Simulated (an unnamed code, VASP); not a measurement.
# SiS2 (1T-SiS2, 1 layer): VASP beside the unnamed code

Aim: how closely do two programs agree when they are given the same cell, functional and k mesh? The structure shown is the end of the unnamed-code relaxation below.

Method: plane waves, with VASP 6.6.1 beside it; PBE, in the unnamed code.

## 1. The structure

The cell holds 3 atoms: 2 S and 1 Si. Cell: a = 3.301 Å, b = 3.301 Å, c = 23.789 Å, α = 90.0°, β = 90.0°, γ = 120.0°. Vacuum lies along c.

## 2. The unnamed code: relaxation, PBE

The unnamed code runs on its default PAW (the set named soft_2) files.

This run makes the geometry at which the two programs are then compared.

input.yaml

```yaml
crystal:
  lattice:
    - [3.3, 0.0, 0.0]
    - [-1.65, 2.8578838325, 0.0]
    - [0.0, 0.0, 23.788854382]
  atoms:
    - { symbol: S, position: [0.6666666667, 0.3333333333, 0.462401418] }
    - { symbol: Si, position: [0.0, 0.0, 0.5] }
    - { symbol: S, position: [0.3333333333, 0.6666666667, 0.537598582] }
kpoints:
  mp_grid: { grid: [12, 12, 1] }
hamiltonian:
  xc: pbe
scf:
  occupations: { method: fermi_dirac, width: 0.05 }
  convergence: { dr2_threshold: 1.0e-08 }
efield:
  axis: 3
  dipole_correction: true
  ramp_position: 0.97
  ramp_width: 0.04
relax:
  f_tol: 0.01
  cell: { fix: [c, alpha, beta] }
output:
  write_potential: true
  write_density: true
  volumetric_format: npy
```

The run is started by

```
$ dft run input.yaml --threads 4 --pin off --max-ram 8192MiB --backend cpu --events-out ev --progress --plain --runs-dir out
```

Numbers of over 12 decimals in the logs are rounded to 6 here.

Output:

```text
Warning: relax.cell: scf.convergence.dr2_threshold = 1e-8 eV is looser than the 3e-10 eV advised for a relaxation that steers and ends on the stress (1e-10 eV for each atom of the cell: 3). What an SCF threshold leaves in a stress goes as its square root, and in the free energy as the threshold itself, and one threshold admits the most on a small cell: [figures from the program's tests cut] Set scf.convergence.dr2_threshold to 3e-10 eV or tighter. The threshold is an SCF's pass mark: one that does not reach it within its budget of iterations ends unconverged, or closes short of it on a stop that the run arms, and scf.convergence.dr2_threshold's page says what that costs each kind of run
Engine: dft, aarch64-unknown-linux-gnu
Pseudopotentials: kind: paw
Pseudopotential: S, paw, valence charge 6, recommended cutoff 420 eV (normal), S.paw
Pseudopotential: Si, paw, valence charge 4, recommended cutoff 420 eV (normal), Si.paw
Functional definition: PBE
  parameter kappa = 0.804
  parameter beta = 0.066725
  exchange = pbe_x(kappa = kappa, mu = beta*pi^2/3)
  correlation = pbe_c(beta = beta)
Crystal: 3 atoms, lattice volume = 224.353 Å³
Basis set: ecut = 420 eV, 4495 PW (Γ), exchange–correlation on 48×48×320 points (8 copies of the dense FFT grid, shifted against one another)
Bands: 12, of which v1, the nominal top of the filled ones, is band 8 counted from 1 (7 counted from 0)
Symmetry: 6 space group operations
k-points: 19 of 144 (time reversal used)
Non-local potential: S, projectors of the file, l = 0: 2, l = 1: 2, l = 2: 2
Non-local potential: Si, projectors of the file, l = 0: 2, l = 1: 2, l = 2: 2
PAW form: soft (Blöchl's): semilocal exchange-correlation on the pseudo side does not see the compensation charge
PAW one-centre angular grid: S, 110 points (default); XC on 64 Gauss nodes
PAW one-centre angular grid: Si, 110 points (default); XC on 64 Gauss nodes
Initial density: superposition of atomic densities (neutral atoms: chi_scale 0, normalization atom), corrected by the library's trained network
Initial wavefunctions: pseudopotential atomic-orbital guess
Functional: x = pbe(κ = 0.804, μ = 0.219515), c = pbe(β = 0.066725)
SCF iter   1: F=—  HF=-2438.689851 eV  |F-HF|=—  |Δ(HF+E_count)|=         —  Δρ=2.51e-3  dr2=8.92e-3  ethr=1.77e-3  p=0.000 e·Å  D=3.00e-6 V/Å  ΔV_dip=-0.00 eV  dr2_dipole=6.02e-10  V_vac-E_F(+/−)=4.77/4.77 eV  ⟨swp⟩=9.5  Hψ=2265  notcnv=0
efield: sawtooth ramp at fractional position 0.9700 (set: `efield.ramp_position`, or a place that a band, a saddle search or an elastic batch's reference lends), width 0.0400; the density the first Hamiltonian is built on has a dipole p = 0.000 e·Å; the dipole correction subtracts the counter field D = 3.00e-6 V/Å, which shifts the + side's vacuum level by -0.00 eV against the − side's; the planar-averaged density in the ramp window peaks in size at 3.0e-6 e/Å³
preconditioner: auto → none  [insulator: Δε(μ)=1.672 eV  Ē_g=11.965 eV  σ=0.050 eV  W_gap=1.00  n_scr=12 (ndim 8)  ℏωp=9.9 eV  f_vac=0.752  D(μ)=0.00/eV (n_scr^D=0)  ε∞_Penn≈1.7]
SCF iter   2: F=—  HF=-2438.686908 eV  |F-HF|=—  |Δ(HF+E_count)|=   2.94e-3  Δρ=1.05e-3  dr2=1.40e-3  ethr=5.57e-5  p=-0.000 e·Å  D=-1.26e-5 V/Å  ΔV_dip=0.00 eV  dr2_dipole=9.40e-10  V_vac-E_F(+/−)=4.75/4.75 eV  ⟨swp⟩=3.2  Hψ=614  notcnv=0
SCF iter   3: F=—  HF=-2438.687815 eV  |F-HF|=—  |Δ(HF+E_count)|=   9.07e-4  Δρ=3.73e-4  dr2=5.85e-4  ethr=8.75e-6  p=0.000 e·Å  D=1.87e-5 V/Å  ΔV_dip=-0.00 eV  dr2_dipole=7.45e-9  V_vac-E_F(+/−)=4.79/4.79 eV  ⟨swp⟩=2.8  Hψ=473  notcnv=0
SCF iter   4: F=—  HF=-2438.687861 eV  |F-HF|=—  |Δ(HF+E_count)|=   4.65e-5  Δρ=9.01e-5  dr2=1.52e-5  ethr=3.65e-6  p=-0.000 e·Å  D=-2.35e-5 V/Å  ΔV_dip=0.00 eV  dr2_dipole=1.59e-8  V_vac-E_F(+/−)=4.77/4.77 eV  ⟨swp⟩=2.0  Hψ=368  notcnv=0
SCF iter   5: F=—  HF=-2438.687902 eV  |F-HF|=—  |Δ(HF+E_count)|=   4.03e-5  Δρ=2.11e-5  dr2=2.69e-6  ethr=9.50e-8  p=0.000 e·Å  D=1.01e-4 V/Å  ΔV_dip=-0.00 eV  dr2_dipole=2.48e-7  V_vac-E_F(+/−)=4.77/4.77 eV  ⟨swp⟩=2.6  Hψ=438  notcnv=0
SCF iter   6: F=—  HF=-2438.687877 eV  |F-HF|=—  |Δ(HF+E_count)|=   2.47e-5  Δρ=1.73e-5  dr2=5.42e-6  ethr=1.68e-8  p=-0.000 e·Å  D=-1.91e-4 V/Å  ΔV_dip=0.00 eV  dr2_dipole=8.99e-7  V_vac-E_F(+/−)=4.77/4.77 eV  ⟨swp⟩=3.5  Hψ=442  notcnv=0
SCF iter   7: F=—  HF=-2438.687876 eV  |F-HF|=—  |Δ(HF+E_count)|=   9.14e-7  Δρ=5.14e-6  dr2=2.22e-7  ethr=1.68e-8  p=-0.000 e·Å  D=-3.37e-5 V/Å  ΔV_dip=0.00 eV  dr2_dipole=2.92e-8  V_vac-E_F(+/−)=4.77/4.77 eV  ⟨swp⟩=2.0  Hψ=274  notcnv=0
[...]
SCF iter   4: F=—  HF=-2441.597571 eV  |F-HF|=—  |Δ(HF+E_count)|=   1.90e-5  Δρ=1.07e-5  dr2=1.35e-6  ethr=7.63e-9  p=-0.000 e·Å  D=-8.67e-5 V/Å  ΔV_dip=0.00 eV  dr2_dipole=2.66e-7  V_vac-E_F(+/−)=5.76/5.76 eV  ⟨swp⟩=2.2  Hψ=368  notcnv=0
SCF iter   5: F=—  HF=-2441.597570 eV  |F-HF|=—  |Δ(HF+E_count)|=   1.36e-7  Δρ=5.66e-6  dr2=3.46e-7  ethr=7.63e-9  p=0.000 e·Å  D=4.31e-5 V/Å  ΔV_dip=-0.00 eV  dr2_dipole=6.69e-8  V_vac-E_F(+/−)=5.76/5.76 eV  ⟨swp⟩=2.0  Hψ=271  notcnv=0
SCF iter   6: F=—  HF=-2441.597570 eV  |F-HF|=—  |Δ(HF+E_count)|=   3.59e-8  Δρ=2.42e-6  dr2=4.80e-8  ethr=2.16e-9  p=0.000 e·Å  D=1.53e-5 V/Å  ΔV_dip=-0.00 eV  dr2_dipole=9.04e-9  V_vac-E_F(+/−)=5.76/5.76 eV  ⟨swp⟩=1.7  Hψ=247  notcnv=0
SCF iter   7: F=-2441.597570 eV  HF=-2441.597570 eV  |F-HF|=1.27e-9  |Δ(HF+E_count)|=   3.76e-9  Δρ=5.08e-7  dr2=1.58e-9  ethr=6.25e-11  p=0.000 e·Å  D=1.72e-6 V/Å  ΔV_dip=-0.00 eV  dr2_dipole=2.58e-10  V_vac-E_F(+/−)=5.76/5.76 eV  ⟨swp⟩=8.4  Hψ=1655  notcnv=0
SCF 6 converged in 7 iterations: F = -2441.597570 eV  dr2 = 1.58e-9
relax step   6: F+E_penalty+E_count = -2441.59757045 eV  Δ(F+E_penalty+E_count) = -1.287e-4 eV  max|allowed force component| = 1.613e-3 eV/Å  Δτ_max = 0.0002 Å  P = -0.000 GPa  Ω = 224.442 Å³  energy of the carried Pulay correction = -2.351e-6 eV  fix = [c, alpha, beta]  reactions: c -0.002 GPa  (7 SCF iters, accepted)
Initial wavefunctions: pseudopotential atomic-orbital guess (no wavefunctions were taken with the density)
iter 1 solved again at ethr=7.06e-7 eV; its pass at ethr=3.10e-3 eV (dr2=1.13e-4 eV) is discarded
SCF iter   1: F=—  HF=-2441.597580 eV  |F-HF|=—  |Δ(HF+E_count)|=         —  Δρ=9.07e-7  dr2=2.50e-9  ethr=7.06e-7  p=0.000 e·Å  D=1.72e-6 V/Å  ΔV_dip=-0.00 eV  dr2_dipole=2.81e-10  V_vac-E_F(+/−)=5.76/5.76 eV  ⟨swp⟩=3.7  Hψ=3049  notcnv=0
efield: sawtooth ramp at fractional position 0.9700 (set: `efield.ramp_position`, or a place that a band, a saddle search or an elastic batch's reference lends), width 0.0400; the density the first Hamiltonian is built on has a dipole p = 0.000 e·Å; the dipole correction subtracts the counter field D = 1.72e-6 V/Å, which shifts the + side's vacuum level by -0.00 eV against the − side's; the planar-averaged density in the ramp window peaks in size at 4.4e-8 e/Å³
eigensolver tolerance schedule: the retry pair's looser diagonalisation over-reported the residual by 45196.99 of it (diagonalisation noise at an unbounded share of the residual, at the tolerance the schedule requests for it); recorded, not acted on — ethr = c·dr2/N_el stays at c = 1.0e-1
preconditioner: auto → none  [insulator: Δε(μ)=1.407 eV  Ē_g=10.806 eV  σ=0.050 eV  W_gap=1.00  n_scr=12 (ndim 8)  ℏωp=9.9 eV  f_vac=0.717  D(μ)=0.00/eV (n_scr^D=0)  ε∞_Penn≈1.8]
SCF iter   2: F=—  HF=-2441.597572 eV  |F-HF|=—  |Δ(HF+E_count)|=   8.42e-6  Δρ=9.72e-7  dr2=1.28e-8  ethr=1.56e-11  p=-0.000 e·Å  D=-8.93e-6 V/Å  ΔV_dip=0.00 eV  dr2_dipole=2.34e-9  V_vac-E_F(+/−)=5.76/5.76 eV  ⟨swp⟩=16.1  Hψ=2357  notcnv=0
SCF iter   3: F=-2441.597573 eV  HF=-2441.597572 eV  |F-HF|=3.57e-7  |Δ(HF+E_count)|=   8.99e-8  Δρ=4.67e-7  dr2=7.93e-10  ethr=1.56e-11  p=0.000 e·Å  D=5.79e-7 V/Å  ΔV_dip=-0.00 eV  dr2_dipole=6.53e-11  V_vac-E_F(+/−)=5.76/5.76 eV  ⟨swp⟩=7.1  Hψ=1511  notcnv=0
SCF 7 converged in 3 iterations: F = -2441.597573 eV  dr2 = 7.93e-10
relax step   7: F+E_penalty+E_count = -2441.59757253 eV  Δ(F+E_penalty+E_count) = -2.079e-6 eV  max|allowed force component| = 1.622e-3 eV/Å  Δτ_max = 0.0000 Å  P = -0.002 GPa  Ω = 224.442 Å³  fix = [c, alpha, beta]  reactions: c -0.003 GPa  stress off target by 1.11e-3 GPa on what of the cell is left free  SCF on the basis re-selected at this cell (its energy is not comparable with the rows above)  (3 SCF iters)
basis re-selected at this cell: Δ(F+E_penalty+E_count) = -2.079e-6 eV, ΔP = -0.001 GPa vs the last step (what re-selecting the basis moved, of the pressure what is left beyond the Pulay correction that the steps carried, after the strain that the cell walked since its last selection, with what the two solves' SCF thresholds leave and, on support functions, any second-order correction that the steps lacked; it is no m [...]
WARN: The input density's exchange-correlation potential varies sharply where the density is thin. Do not read a vacuum level from v_tot or v_xc, or from such a field of the output density. On a cell that repeats whose density bears no net charge and no dipole along the vacuum's axis use v_es (v_loc + v_h of the components); under efield.dipole_correction with no amplitude use v_es + v_field, which holds any external [...]
SCF converged after 3 iterations
Free energy (F): -2441.597573 eV
Harris-Foulkes:  -2441.597572 eV  (|F-HF|=3.57e-7)
Internal energy: -2441.597572 eV  (E = F + TS)
E sigma→0 (E₀):  -2441.597572 eV
Entropy (-TS):   -0.000000 eV (-0.000 meV/atom)
Fermi energy:    -2.706058 eV
Dipole field:    D = -0.000010 V/Å  (p = -0.000012 e·Å, saw-weighted, corrected)
Work function:   Φ+ = 5.7584 eV   Φ− = 5.7582 eV
Levels:          The Fermi level and band energies are counted from a zero that moves with the ramp; work functions are not
--- Per-component energies (eV) ---
  E_band       = -142.300459
  E_kinetic    = 258.488528
  E_local      = -6664.211249  (includes V_loc(G=0)·N_el)
  E_nonlocal   = 80.384107
  E_hartree    = 3209.461329
  E_xc         = -250.750334
  E_vxc        = -223.577234  (∫ρ·V_xc dr)
  E_paw        = -1713.176551  (= ΣΔE_a)
  E_vpaw       = -12.308164  (= ΣTr[D̂ρ^β])
  E_aug_tail   = 0.000008  (compensation charges beyond the density's cutoff)
  E_efield     = 0.000000  (sawtooth field / dipole correction)
  E_vefield    = 0.000037  (∫n·V_field dr)
  E_ewald      = 2638.206590
  E_smearing   = -0.000000  (= −TS)
  E_closure    = -0.000000  (closes the sum)
  Σ components = -2441.597573   (vs F -2441.597573, Δ=0.00e0)
--- Forces (eV/Å), atoms counted from 1 ---
  atom   1  S      0.00000000     0.00000000     0.00159112
  atom   2  Si     0.00000000    -0.00000000     0.00003410
  atom   3  S      0.00000000    -0.00000000    -0.00162020
  max |Σ_I F_I| component: 5.02e-6 eV/Å
--- Stress (GPa, compression-positive) ---
       -0.001114      -0.000000       0.000000
        0.000000      -0.001114       0.000000
        0.000000       0.000000      -0.003011
  P = ⅓ Tr σ = -0.0017 GPa (-0.017 kbar)
--- Band table (eV; the first three rows and the last of 19) ---
  k-point 0: bands = [... 4 lower, -3.8609, -3.8609, -3.8021, -3.8021, 0.4087, 1.1125, 1.7746, 1.7746]
  k-point 1: bands = [... 4 lower, -4.4604, -4.3977, -4.0061, -3.4838, 0.6973, 1.4829, 1.9103, 1.9766]
  k-point 2: bands = [... 4 lower, -5.0201, -4.9435, -4.3700, -3.4347, 0.2358, 2.0173, 2.5172, 2.7903]
  k-point 18: bands = [... 4 lower, -8.2014, -7.7221, -4.4466, -4.4466, -0.2643, 3.1282, 3.1282, 4.4241]
--- Relaxed structure (6 steps of the walk, 6 accepted, 1 SCFs on fresh bases) ---
  F+E_penalty+E_count = -2441.59757253 eV   max|allowed force component| = 1.622e-3 eV/Å   (the final SCF, on the basis selected at the relaxed cell)
  cell:  # Å, volume = 224.4417 Å³
    - [3.300652, 0, 0]
    - [-1.650326, 2.858448, 0]
    - [0, 0, 23.788854382]
  atoms:
    - { symbol: S, position: [0.666667, 0.333333, 0.444354] }
    - { symbol: Si, position: [0, 0, 0.500000] }
    - { symbol: S, position: [0.333333, 0.666667, 0.555646] }
```

Run time: 7.6 s. Hardware: 4 threads of Arm Neoverse V2, shared host; peak memory 0.45 GiB.

[end of part 1 of 2]

[Lines on the potential files, build, host, timing and source positions are cut from VASP's logs without a mark.]

[Logs are printed without paths, hosts, clocks, repeated set-up lines and the standing remarks that a program may print on its own settings, such as how far it seeks lower states.]

[Hosts, paths, dates, database ids (printed as entryN), source tags and the programs' standing remarks are cut or masked in the printed files.]

[VASP runs that did not converge can be left out without a line of their own.]
